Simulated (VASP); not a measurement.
Calculation: r2SCAN meta-GGA, VASP's PBE PAW potentials (set 64) (plane waves; VASP).

Input for VASP

INCAR:
```
# general
SYSTEM  = PtSe2
PREC    = Normal
ENCUT   = 400   # plane-wave cut-off (eV)
LREAL   = .False.
LASPH   = .True.   # aspherical one-centre terms

# electronic loop
EDIFF   = 1E-5
NELM    = 100   # most electronic steps
NELMIN  = 4
ALGO    = Normal   # blocked Davidson
LMAXMIX = 6
LMIXTAU = .True.

# smearing
ISMEAR  = 0   # Gaussian
SIGMA   = 0.05   # width (eV)

# functional
METAGGA = R2SCAN

# ions
IBRION  = 2   # conjugate gradients
NSW     = 20   # most ionic steps
ISIF    = 2   # forces and stress, cell fixed
EDIFFG  = -0.03   # ionic stop

# output
LWAVE   = .False.
LCHARG  = .False.
```

**POSCAR**
```
PtSe2
1.0
  3.7209307508   0.0000000000   0.0000000000
 -1.8604653754   3.2224207968   0.0000000000
  0.0000000000   0.0000000000   5.7510816933
Pt Se
1 2
direct
  0.0000000000   0.0000000000   0.0000000000
  0.3333330000   0.6666670000   0.2550000000
  0.6666670000   0.3333330000   0.7450000000
```

KPOINTS:
```
Automatic mesh
0
Gamma
9 9 5
0 0 0
```

POTCAR, in this order: Pt Se (PBE.64 set). Program: vasp_std.

Output of the run:

File OSZICAR:
```
       N       E                     dE             d eps       ncg     rms          rms(c)
DAV:   1     0.236816277042E+02    0.23682E+02   -0.88117E+03  1548   0.105E+03
DAV:   2    -0.833230691975E+02   -0.10700E+03   -0.10467E+03  1963   0.208E+02
DAV:   3    -0.874482703752E+02   -0.41252E+01   -0.41091E+01  1815   0.447E+01
DAV:   4    -0.874789860227E+02   -0.30716E-01   -0.30712E-01  1879   0.420E+00
DAV:   5    -0.874793712685E+02   -0.38525E-03   -0.38524E-03  1815   0.446E-01    0.111E+01
DAV:   6    -0.830482853731E+02    0.44311E+01   -0.80679E+00  1556   0.302E+01    0.845E+00
DAV:   7    -0.809734723715E+02    0.20748E+01   -0.13787E+00  1507   0.135E+01    0.407E+00
DAV:   8    -0.811296451013E+02   -0.15617E+00   -0.58785E-01  1591   0.542E+00    0.115E+00
DAV:   9    -0.812008500623E+02   -0.71205E-01   -0.83572E-02  1549   0.296E+00    0.289E-01
DAV:  10    -0.812182729768E+02   -0.17423E-01   -0.23649E-02  1703   0.138E+00    0.137E-01
DAV:  11    -0.812194192887E+02   -0.11463E-02   -0.29261E-03  1570   0.612E-01    0.832E-02
DAV:  12    -0.812199889343E+02   -0.56965E-03   -0.17793E-03  1549   0.527E-01    0.470E-02
DAV:  13    -0.812207041931E+02   -0.71526E-03   -0.39534E-04  1696   0.213E-01    0.121E-02
DAV:  14    -0.812206608328E+02    0.43360E-04   -0.14394E-04  1626   0.942E-02    0.126E-02
DAV:  15    -0.812207708102E+02   -0.10998E-03   -0.49651E-05  1514   0.700E-02    0.327E-03
DAV:  16    -0.812207709602E+02   -0.15001E-06   -0.12541E-06   799   0.103E-02
   1 F= -.81220771E+02 E0= -.81220770E+02  d E =-.812208E+02
       N       E                     dE             d eps       ncg     rms          rms(c)
DAV:   1    -0.813479235592E+02   -0.12715E+00   -0.11251E+01  1500   0.203E+01    0.148E+00
DAV:   2    -0.814165193192E+02   -0.68596E-01   -0.36561E-01  1899   0.391E+00    0.624E-01
DAV:   3    -0.814249243347E+02   -0.84050E-02   -0.98739E-03  1647   0.101E+00    0.361E-01
DAV:   4    -0.814249231327E+02    0.12020E-05   -0.10623E-03  1899   0.350E-01    0.191E-01
DAV:   5    -0.814250551820E+02   -0.13205E-03   -0.43299E-04  1633   0.171E-01    0.238E-02
DAV:   6    -0.814250409548E+02    0.14227E-04   -0.92294E-05  1668   0.832E-02    0.133E-02
DAV:   7    -0.814250705664E+02   -0.29612E-04   -0.55988E-05  1640   0.700E-02    0.479E-03
DAV:   8    -0.814250764366E+02   -0.58703E-05   -0.76741E-06   981   0.264E-02
   2 F= -.81425076E+02 E0= -.81425076E+02  d E =-.204305E+00
       N       E                     dE             d eps       ncg     rms          rms(c)
DAV:   1    -0.814230228125E+02    0.20478E-02   -0.10481E+01  1500   0.196E+01    0.156E+00
DAV:   2    -0.814867502564E+02   -0.63727E-01   -0.34109E-01  1878   0.372E+00    0.675E-01
DAV:   3    -0.814955344643E+02   -0.87842E-02   -0.10274E-02  1661   0.998E-01    0.376E-01
DAV:   4    -0.814955680739E+02   -0.33610E-04   -0.12560E-03  1885   0.358E-01    0.175E-01
DAV:   5    -0.814957100214E+02   -0.14195E-03   -0.38382E-04  1724   0.178E-01    0.247E-02
DAV:   6    -0.814956987351E+02    0.11286E-04   -0.82558E-05  1689   0.800E-02    0.120E-02
DAV:   7    -0.814957268055E+02   -0.28070E-04   -0.58787E-05  1668   0.734E-02    0.422E-03
DAV:   8    -0.814957321202E+02   -0.53146E-05   -0.94354E-06  1016   0.304E-02
   3 F= -.81495732E+02 E0= -.81495732E+02  d E =-.274961E+00
```

### OUTCAR
```
------------------------ aborting loop because EDIFF is reached ----------------------------------------
  FORCE on cell =-STRESS in cart. coord.  units (eV):
  Direction    XX          YY          ZZ          XY          YZ          ZX
  --------------------------------------------------------------------------------------
  Total       -0.0309087     -0.0309087     -0.0114478      0.0000000      0.0000000      0.0000000
  in kB       -0.7181377     -0.7181378     -0.2659809      0.0000000      0.0000000      0.0000000
  external PRESSURE =      -0.5674188 kB  Pullay stress =       0.0000000 kB
  volume of cell :       68.96
      direct lattice vectors                 reciprocal lattice vectors
     3.720930751  0.000000000  0.000000000     0.268749963  0.155162852  0.000000000
    -1.860465375  3.222420797  0.000000000     0.000000000  0.310325703  0.000000000
     0.000000000  0.000000000  5.751081693     0.000000000  0.000000000  0.173880333
 POSITION                                       TOTAL-FORCE (eV/Angst)
 -----------------------------------------------------------------------------------
      0.00000      0.00000      0.00000         0.000000      0.000000      0.000000
     -0.00000      2.14828      1.31041        -0.000000     -0.000000     -0.012185
      1.86047      1.07414      4.44067         0.000000      0.000000      0.012185
 -----------------------------------------------------------------------------------
    total drift:                                0.000000     -0.000000      0.000000
  FREE ENERGIE OF THE ION-ELECTRON SYSTEM (eV)
  ---------------------------------------------------
  free  energy   TOTEN  =       -81.4957321202 eV

  energy  without entropy=      -81.4957321202  energy(sigma->0) =      -81.49573212

 reached required accuracy - stopping structural energy minimisation
```
(Selected blocks of OUTCAR.)

CONTCAR:
```
PtSe2
   1.00000000000000
     3.7209307508000000    0.0000000000000000    0.0000000000000000
    -1.8604653754000000    3.2224207967999998    0.0000000000000000
     0.0000000000000000    0.0000000000000000    5.7510816932999997
  Pt              Se
     1     2
Direct
     0.0000000000000000    0.0000000000000000    0.0000000000000000
     0.3333330000000032    0.6666669999999968    0.2278551249384139
     0.6666669999999968    0.3333330000000032    0.7721448750615861
```

The compound is PtSe2 in the 1T layered structure. This run relaxes the ions in a fixed cell, whose c of 5.75 Å is much too long for the real bulk crystal: no dispersion correction is used, and the layers lie too far apart. Symmetry was kept, so distortions that lower it aren't found.
